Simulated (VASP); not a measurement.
# InBi: structure and properties in VASP, part 2 of 6

What structure and properties does optB86b-vdW give InBi, and how near are they to the measured ones? The start is a cell from a database of measured crystal structures.

VASP 6.6.1, plane waves and PAW; the level of theory is named at each step.

So far: Set-up; First try.

## 3. Relaxing cell and atoms (optB86b-vdW)

Level of this step: optB86b-vdW; plane waves and PAW (In_d, Bi_d) (VASP).

The start need not lie at this functional's minimum. ISIF = 3 frees volume, shape and positions, and EDIFFG sets the threshold on forces and stress at which the search stops.

INCAR reads:

```
SYSTEM = InBi
PREC = Accurate
ENCUT = 400
EDIFF = 1E-06
NELM = 100
ISMEAR = 1
SIGMA = 0.2
LREAL = .FALSE.
ALGO = Normal
GGA = MK
AGGAC = 0
LUSE_VDW = .TRUE.
PARAM1 = 0.1234
PARAM2 = 1
LASPH = .TRUE.
NBANDS = 34
LORBIT = 11
LWAVE = .FALSE.
LCHARG = .FALSE.
KPAR = 4
IBRION = 2
NSW = 60
ISIF = 3
EDIFFG = -0.01
```

POSCAR reads:

```
InBi
1.0
    5.0050000000      0.0000000000      0.0000000000
    0.0000000000      5.0050000000      0.0000000000
    0.0000000000      0.0000000000      4.7710000000
In Bi
2 2
Direct
    0.0000000000      0.0000000000      0.0000000000
    0.5000000000      0.5000000000      0.0000000000
    0.0000000000      0.5000000000      0.3930000000
    0.5000000000      0.0000000000      0.6070000000
```

KPOINTS reads:

```
Automatic mesh
0
Gamma
5 5 5
0 0 0
```

PAW data sets: In_d and Bi_d (PBE family, release 64).

Started as:

```sh
$ mpirun -np 4 vasp_std
```

The log of the run:

```text
[banner, memory and clock lines left out]
running    4 mpi-ranks, on    1 nodes
 distrk:  each k-point on    1 cores,    4 groups
 distr:  one band on    1 cores,    1 groups

 POSCAR found type information on POSCAR InBi
 POSCAR found :  2 types and       4 ions
 [... a notice as in an earlier step ...]

 [... a notice as in an earlier step ...]

 LDA part: xc-table for (Slater+PW92), standard interpolation
 POSCAR, INCAR and KPOINTS ok, starting setup
 FFT: planning ... GRIDC
 FFT: planning ... GRID_SOFT
 FFT: planning ... GRID
 WAVECAR not read
 entering main loop
       N       E                     dE             d eps       ncg     rms          rms(c)
DAV:   1     0.575189380061E+03    0.57519E+03   -0.24818E+04  1224   0.182E+03
DAV:   2     0.612124304941E+02   -0.51398E+03   -0.50889E+03  1224   0.487E+02
DAV:   3     0.233327440950E+01   -0.58879E+02   -0.58277E+02  1432   0.196E+02
DAV:   4    -0.297788532319E+00   -0.26311E+01   -0.26110E+01  1452   0.448E+01
DAV:   5    -0.439593805626E+00   -0.14181E+00   -0.14179E+00  2018   0.861E+00    0.294E+00
DAV:   6    -0.384973770206E+00    0.54620E-01   -0.12523E-01  1528   0.434E+00    0.156E+00
DAV:   7    -0.375194044756E+00    0.97797E-02   -0.54804E-02  1592   0.234E+00    0.335E-01
DAV:   8    -0.375305323939E+00   -0.11128E-03   -0.65568E-03  1620   0.825E-01    0.112E-01
DAV:   9    -0.375445887517E+00   -0.14056E-03   -0.47606E-04  1810   0.167E-01    0.371E-02
DAV:  10    -0.375445127938E+00    0.75958E-06   -0.35727E-05  1536   0.552E-02    0.856E-03
DAV:  11    -0.375445620564E+00   -0.49263E-06   -0.35102E-06  1032   0.140E-02
   1 F= -.37544562E+00 E0= -.37664749E+00  d E =-.375446E+00
 curvature:   0.00 expect dE= 0.000E+00 dE for cont linesearch  0.000E+00
 trial: gam= 0.00000 g(F)=  0.453E-02 g(S)=  0.711E-02 ort = 0.000E+00 (trialstep = 0.100E+01)
 search vector abs. value=  0.116E-01
 bond charge predicted
       N       E                     dE             d eps       ncg     rms          rms(c)
DAV:   1    -0.432720460321E+00   -0.57275E-01   -0.33602E+00  1728   0.146E+01    0.123E+00
DAV:   2    -0.397188717284E+00    0.35532E-01   -0.98921E-02  1630   0.398E+00    0.624E-01
DAV:   3    -0.384752204381E+00    0.12437E-01   -0.29538E-02  1692   0.204E+00    0.158E-01
DAV:   4    -0.384505070976E+00    0.24713E-03   -0.38359E-03  1488   0.576E-01    0.709E-02
DAV:   5    -0.384481932984E+00    0.23138E-04   -0.29346E-04  1794   0.134E-01    0.471E-02
DAV:   6    -0.384484084673E+00   -0.21517E-05   -0.31050E-05  1564   0.557E-02    0.865E-03
DAV:   7    -0.384483845514E+00    0.23916E-06   -0.22138E-06   862   0.189E-02
   2 F= -.38448385E+00 E0= -.38562775E+00  d E =-.903822E-02
[... from here on, the cycles between the ionic steps are left out ...]
   3 F= -.38808861E+00 E0= -.38926035E+00  d E =-.126430E-01
   4 F= -.39150635E+00 E0= -.39263822E+00  d E =-.341774E-02
   5 F= -.39150660E+00 E0= -.39263856E+00  d E =-.341799E-02
   6 F= -.39150319E+00 E0= -.39263636E+00  d E =-.341457E-02
   7 F= -.39192119E+00 E0= -.39305136E+00  d E =-.418005E-03
   8 F= -.39220009E+00 E0= -.39332416E+00  d E =-.696906E-03
   9 F= -.39249278E+00 E0= -.39359142E+00  d E =-.292690E-03
  10 F= -.39262337E+00 E0= -.39371195E+00  d E =-.423277E-03
  11 F= -.39263540E+00 E0= -.39371973E+00  d E =-.435306E-03
 curvature:  -1.97 expect dE=-0.327E-03 dE for cont linesearch -0.292E-05
 trial: gam= 0.68903 g(F)=  0.222E-05 g(S)=  0.164E-03 ort = 0.241E-04 (trialstep = 0.182E+01)
 search vector abs. value=  0.385E-03
 bond charge predicted
       N       E                     dE             d eps       ncg     rms          rms(c)
DAV:   1    -0.396206282099E+00   -0.35714E-02   -0.33208E-01  1432   0.420E+00    0.355E-01
DAV:   2    -0.394142866537E+00    0.20634E-02   -0.15200E-02  1804   0.133E+00    0.207E-01
DAV:   3    -0.392765362935E+00    0.13775E-02   -0.33001E-03  1686   0.729E-01    0.431E-02
DAV:   4    -0.392783873638E+00   -0.18511E-04   -0.68059E-04  1378   0.258E-01    0.268E-02
DAV:   5    -0.392776076481E+00    0.77972E-05   -0.44354E-05  1938   0.614E-02    0.156E-02
DAV:   6    -0.392775995531E+00    0.80950E-07   -0.33312E-06  1012   0.192E-02
  12 F= -.39277600E+00 E0= -.39387665E+00  d E =-.140598E-03
 trial-energy change:   -0.000141  1 .order   -0.000123   -0.000332    0.000085
 step:   1.5094(harm=  1.4465)  dis= 0.00287  next Energy=    -0.392783 (dE=-0.148E-03)
 reached required accuracy - stopping structural energy minimisation
```

The job ended after 8.3 min (4 MPI ranks of Intel Xeon Platinum 8259CL at 2.50GHz (Skylake/Cascade Lake), shared host; peak memory 1.8 GiB).

From OUTCAR (step 3):

```text
 Found     18 irreducible k-points:

   dimension x,y,z NGX =    36 NGY =   36 NGZ =   32
   dimension x,y,z NGXF=    72 NGYF=   72 NGZF=   64

   ENCUT  =  400.0 eV  29.40 Ry    5.42 a.u.   8.16  8.16  7.78*2*pi/ulx,y,z

   NELECT =      56.0000    total number of electrons

 E-fermi :   6.7528

 k-point     1 :       0.0000    0.0000    0.0000
  band No.  band energies     occupation
    ...
     23       2.3932      2.00000
     24       3.6417      2.00000
     25       3.6417      2.00000
     26       4.2076      2.00000
     27       4.7420      2.00000
     28       7.7135     -0.00000
     29       8.1021     -0.00000
     30       8.1021     -0.00000
     31      10.0831     -0.00000
     32      10.0831     -0.00000
    ...

 k-point     2 :       0.2000    0.0000    0.0000
  band No.  band energies     occupation
    ...
     24       2.5984      2.00000
     25       3.9228      2.00000
     26       4.7926      2.00000
     27       6.1615      2.00024
     28       6.4117      2.03662
     29       7.3495     -0.00020
     30       8.9472     -0.00000
     31       8.9915     -0.00000
     32       9.9658     -0.00000
     33      10.3402     -0.00000
    ...

Total vdW correction in eV:      9.8608521

  Total       -0.0293923     -0.0293923     -0.0248207      0.0000000      0.0000000      0.0000000
  in kB       -0.3944689     -0.3944689     -0.3331148      0.0000000      0.0000000      0.0000000
  external PRESSURE =      -0.3740176 kB  Pullay stress =       0.0000000 kB

  energy-cutoff  :      400.00
  volume of cell :      119.38
      direct lattice vectors                 reciprocal lattice vectors
     4.963611492  0.000000000  0.000000000     0.201466211  0.000000000  0.000000000
     0.000000000  4.963611492 -0.000000000     0.000000000  0.201466211 -0.000000000
     0.000000000  0.000000000  4.845460512     0.000000000  0.000000000  0.206378733

 POSITION                                       TOTAL-FORCE (eV/Angst)
 -----------------------------------------------------------------------------------
      0.00000      0.00000     -0.00000         0.000000      0.000000      0.000000
      2.48181      2.48181     -0.00000         0.000000     -0.000000      0.000000
      0.00000      2.48181      1.95565         0.000000     -0.000000     -0.004506
      2.48181      0.00000      2.88981         0.000000      0.000000      0.004506
 -----------------------------------------------------------------------------------
    total drift:                                0.000000      0.000000      0.000000

  FREE ENERGIE OF THE ION-ELECTRON SYSTEM (eV)
  ---------------------------------------------------
  free  energy   TOTEN  =        -0.3927759955 eV

  energy  without entropy=       -0.3960779490  energy(sigma->0) =       -0.39387665

Total vdW correction in eV:      9.8608768

 total charge
# of ion       s       p       d       tot
------------------------------------------
    1        0.998   0.488   9.853  11.339
    2        0.998   0.488   9.853  11.339
    3        1.532   1.341   9.911  12.783
    4        1.532   1.341   9.911  12.783
--------------------------------------------------
tot          5.059   3.658  39.528  48.245

[... 7 parts as in an earlier step ...]

[... 5 further parts left out ...]
```

CONTCAR:

```
InBi
   1.00000000000000
     4.9636114920984156    0.0000000000000000    0.0000000000000000
     0.0000000000000000    4.9636114920984156   -0.0000000000000000
     0.0000000000000000    0.0000000000000000    4.8454605120484961
  In              Bi
     2     2
Direct
     0.0000000000000000    0.0000000000000000    0.0000000000000000
     0.5000000000000000    0.5000000000000000    0.0000000000000000
     0.0000000000000000    0.5000000000000000    0.4036044969290377
     0.5000000000000000    0.0000000000000000    0.5963955030709623
```

The k-mesh is coarse for a metal. The PAW data sets were made with PBE, which is usual practice but a small mismatch for other functionals. The run keeps the 16 symmetry operations of its start, so it cannot find a distortion of lower symmetry.

Step by step:

| step | energy less that of the first step (eV) | largest force (eV/Å) | pressure (GPa) | volume (Å³) |
| --- | --- | --- | --- | --- |
| 1 | 0.0000 | 0.2167 | 0.23 | 119.51 |
| 2 | -0.0090 | 0.1384 | -0.11 | 120.26 |
| 3 | -0.0126 | 0.0652 | -0.46 | 121.00 |
| 4 | -0.0161 | 0.0558 | 0.08 | 119.51 |
| 5 | -0.0161 | 0.0583 | 0.10 | 119.51 |
| 6 | -0.0161 | 0.0573 | 0.07 | 119.55 |
| 7 | -0.0165 | 0.0386 | 0.02 | 119.60 |
| 8 | -0.0168 | 0.0105 | -0.06 | 119.68 |
| 9 | -0.0170 | 0.0077 | 0.01 | 119.40 |
| 10 | -0.0172 | 0.0055 | 0.06 | 119.26 |
| 11 | -0.0172 | 0.0048 | 0.07 | 119.20 |
| 12 | -0.0173 | 0.0045 | -0.04 | 119.38 |

| conventional cell, symmetrised | before | after | change |
| --- | --- | --- | --- |
| a (Å) | 5.005 | 4.964 | -0.8 % |
| b (Å) | 5.005 | 4.964 | -0.8 % |
| c (Å) | 4.771 | 4.845 | +1.6 % |
| volume (Å³/atom) | 29.88 | 29.84 | -0.1 % |

The atoms that moved most (Å, as changes of fractional coordinates times the final cell):

| atom | dx | dy | dz | length |
| --- | --- | --- | --- | --- |
| Bi4 | 0.000 | 0.000 | -0.051 | 0.051 |
| Bi3 | 0.000 | 0.000 | 0.051 | 0.051 |

The relaxed structure:

```
In Bi
1.0
     4.96361    0.00000    0.00000
     0.00000    4.96361    0.00000
     0.00000    0.00000    4.84546
In Bi
2 2
Direct
  0.00000 0.00000 0.00000
  0.50000 0.50000 0.00000
  0.00000 0.50000 0.40360
  0.50000 0.00000 0.59640
```

Numbers from this step:

| Quantity | Value |
| --- | --- |
| electrons | 56 |
| bands | 34 |
| irreducible k-points | 18 |
| symmetry operations | 16 |
| free energy (TOTEN) | -0.3928 eV |
| energy at zero smearing | -0.3939 eV |
| Fermi energy | 6.753 eV |
| pressure | -0.03740 GPa |
| metallic | yes |
| SCF cycles over all ionic steps | 76 |

It ends with a largest force of 0.005 eV/Å and a pressure of -0.04 GPa. The volume lies -0.1 % from that of the database's start, which holds the thermal and zero-point expansion of its experiment.

[end of part 2 of 6]

[Lines on the potential files, build, host, timing and source positions are cut from VASP's logs without a mark.]

[Logs are printed without paths, hosts, clocks, repeated set-up lines and the standing remarks that a program may print on its own settings, such as how far it seeks lower states.]

[Hosts, paths, dates, database ids (printed as entryN), source tags and the programs' standing remarks are cut or masked in the printed files.]

[A measured line is paired with the nearest computed mode of its activity, which favours agreement.]

[In band tables of VASP the shares of atoms and orbitals are scaled to a sum of 1 inside the atoms' spheres.]
